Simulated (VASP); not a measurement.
These are PBE GGA, VASP's PBE PAW potentials (set 64) (plane waves; VASP) values and carry that method's errors.

VASP input:

**POSCAR**
```
Pt
1
    0.0000000000     1.9144230000     1.9595530000
    1.9443220000     0.0000000000     1.9595530000
    1.9443220000     1.9144230000     0.0000000000
Pt
1
Direct
  0.0000000000   0.0000000000   0.0000000000
```

KPOINTS:
```
kpoints
0
gamma
 15 15 15
```

### INCAR
```
SYSTEM = Pt
PREC = Accurate
ENCUT = 400
EDIFF = 1E-6
NELM = 100
ALGO = Normal
LREAL = .FALSE.
LASPH = .TRUE.
ISMEAR = 0
SIGMA = 0.05
GGA = PE
LMAXMIX = 6
LWAVE = .FALSE.
LCHARG = .FALSE.
ISIF = 2
NELECT = 10.02
```

POTCAR, in this order: Pt (PBE.64 set). Program: vasp_std.

Output of the run:

OUTCAR:
```
 ion  position               nearest neighbor table
   1  0.000  0.000  0.000-
  LATTYP: Found a face centered orthorhombic cell.
 ALAT       =     3.8288460000
 B/A-ratio  =     1.0156177605
 C/A-ratio  =     1.0235736825
 Subroutine PRICEL returns:
 Original cell was already a primitive cell.
 Subroutine GETGRP returns: Found  8 space group operations
The static configuration has the point symmetry D_2h.
The dynamic configuration has the point symmetry D_2h.
 Subroutine INISYM returns: Found  8 space group operations
 Subroutine IBZKPT returns following result:
 Found    512 irreducible k-points:

 Following reciprocal coordinates:
            Coordinates               Weight
  0.000000  0.000000  0.000000      1.000000
  0.066667  0.000000  0.000000      8.000000
  0.133333  0.000000  0.000000      8.000000
  0.200000  0.000000  0.000000      8.000000
  0.266667  0.000000  0.000000      8.000000
  0.333333  0.000000  0.000000      8.000000
  0.400000 -0.000000  0.000000      8.000000
  0.466667  0.000000  0.000000      8.000000
  0.066667  0.066667  0.000000      2.000000
  0.133333  0.066667  0.000000      8.000000
  0.200000  0.066667  0.000000      8.000000
  0.266667  0.066667  0.000000      8.000000
  0.333333  0.066667 -0.000000      8.000000
  0.400000  0.066667  0.000000      8.000000
  0.466667  0.066667  0.000000      8.000000
 -0.466667  0.066667 -0.000000      8.000000
 -0.400000  0.066667  0.000000      8.000000
 -0.333333  0.066667  0.000000      8.000000
 -0.266667  0.066667 -0.000000      8.000000
 -0.200000  0.066667  0.000000      8.000000
 -0.133333  0.066667  0.000000      8.000000
 -0.066667  0.066667 -0.000000      4.000000
  0.133333  0.133333  0.000000      2.000000
  0.200000  0.133333  0.000000      8.000000
  0.266667  0.133333  0.000000      8.000000
  0.333333  0.133333 -0.000000      8.000000
  0.400000  0.133333 -0.000000      8.000000
  0.466667  0.133333  0.000000      8.000000
 -0.466667  0.133333 -0.000000      8.000000
 -0.400000  0.133333  0.000000      8.000000
 -0.333333  0.133333 -0.000000      8.000000
 -0.266667  0.133333 -0.000000      8.000000
 -0.200000  0.133333 -0.000000      8.000000
 -0.133333  0.133333  0.000000      4.000000
  0.200000  0.200000  0.000000      2.000000
  0.266667  0.200000  0.000000      8.000000
  0.333333  0.200000 -0.000000      8.000000
  0.400000  0.200000 -0.000000      8.000000
  0.466667  0.200000  0.000000      8.000000
 -0.466667  0.200000 -0.000000      8.000000
   k-points           NKPTS =    512   k-points in BZ     NKDIM =    512   number of bands    NBANDS=      9
   number of dos      NEDOS =    301   number of ions     NIONS =      1
   total plane-waves  NPLWV =   5832
   dimension x,y,z NGX =    18 NGY =   18 NGZ =   18
   dimension x,y,z NGXF=    36 NGYF=   36 NGZF=   36
   ions per type =               1
   PREC   = accura    normal or accurate (medium, high low for compatibility)
   ISTART =      0    job   : 0-new  1-cont  2-samecut
   ICHARG =      2    charge: 1-file 2-atom 10-const
   ISPIN  =      1    spin polarized calculation?
   LNONCOLLINEAR =      F non collinear calculations
   LSORBIT =      F    spin-orbit coupling
   INIWAV =      1    electr: 0-lowe 1-rand  2-diag
   ENCUT  =  400.0 eV  29.40 Ry    5.42 a.u.   4.47  4.50  4.45*2*pi/ulx,y,z
   NELM   =    100;   NELMIN=  2; NELMDL= -5     # of ELM steps
   EDIFF  = 0.1E-05   stopping-criterion for ELM
   LREAL  =      F    real-space projection
   NLSPLINE    = F    spline interpolate recip. space projectors
...
```

File OSZICAR:
```
       N       E                     dE             d eps       ncg     rms          rms(c)
DAV:   1     0.260081623039E+02    0.26008E+02   -0.47684E+03 10563   0.823E+02
DAV:   2    -0.587100864582E+01   -0.31879E+02   -0.30309E+02  9656   0.160E+02
DAV:   3    -0.614658432761E+01   -0.27558E+00   -0.27142E+00 10871   0.147E+01
DAV:   4    -0.614746018772E+01   -0.87586E-03   -0.87582E-03 10311   0.873E-01
DAV:   5    -0.614746587267E+01   -0.56849E-05   -0.56846E-05 10582   0.643E-02    0.143E+01
DAV:   6    -0.584460594828E+01    0.30286E+00   -0.71152E-01  9404   0.786E+00    0.769E+00
DAV:   7    -0.580068847976E+01    0.43917E-01   -0.17193E-01  9946   0.373E+00    0.252E+00
DAV:   8    -0.579685393773E+01    0.38345E-02   -0.98270E-03  9886   0.980E-01    0.503E-01
DAV:   9    -0.579664753693E+01    0.20640E-03   -0.34335E-04  9686   0.185E-01    0.152E-02
DAV:  10    -0.579665330715E+01   -0.57702E-05   -0.41441E-06 11199   0.156E-02    0.311E-03
DAV:  11    -0.579665339568E+01   -0.88528E-07   -0.28900E-08  5054   0.188E-03
   1 F= -.57966534E+01 E0= -.57957976E+01  d E =-.171152E-02
```

File OUTCAR:
```
------------------------ aborting loop because EDIFF is reached ----------------------------------------
  FORCE on cell =-STRESS in cart. coord.  units (eV):
  Direction    XX          YY          ZZ          XY          YZ          ZX
  --------------------------------------------------------------------------------------
  Total        2.2522723      2.3924680      2.1419446      0.0000000      0.0000000      0.0000000
  in kB      247.3650694    262.7626368    235.2478823      0.0000000      0.0000000      0.0000000
  external PRESSURE =     248.4585295 kB  Pullay stress =       0.0000000 kB
  volume of cell :       14.59
      direct lattice vectors                 reciprocal lattice vectors
     0.000000000  1.914423000  1.959553000    -0.257159051  0.261175299  0.255160233
     1.944322000  0.000000000  1.959553000     0.257159051 -0.261175299  0.255160233
     1.944322000  1.914423000  0.000000000     0.257159051  0.261175299 -0.255160233
 POSITION                                       TOTAL-FORCE (eV/Angst)
 -----------------------------------------------------------------------------------
      0.00000      0.00000      0.00000         0.000000     -0.000000      0.000000
 -----------------------------------------------------------------------------------
    total drift:                               -0.000000     -0.000000     -0.000000
  FREE ENERGIE OF THE ION-ELECTRON SYSTEM (eV)
  ---------------------------------------------------
  free  energy   TOTEN  =        -5.7966533957 eV

  energy  without entropy=       -5.7949418791  energy(sigma->0) =       -5.79579764
```
(Selected blocks of OUTCAR.)

The cell is charged, with a uniform compensating background.

The crystal is fcc Pt with its cell compressed and strained to face-centred orthorhombic (Fmmm). The cell was not relaxed at this level. The run is one of a series of settings (ISMEAR = 0, NELECT = 10.02, SIGMA = 0.05 against the base run), some of them coarse on purpose.
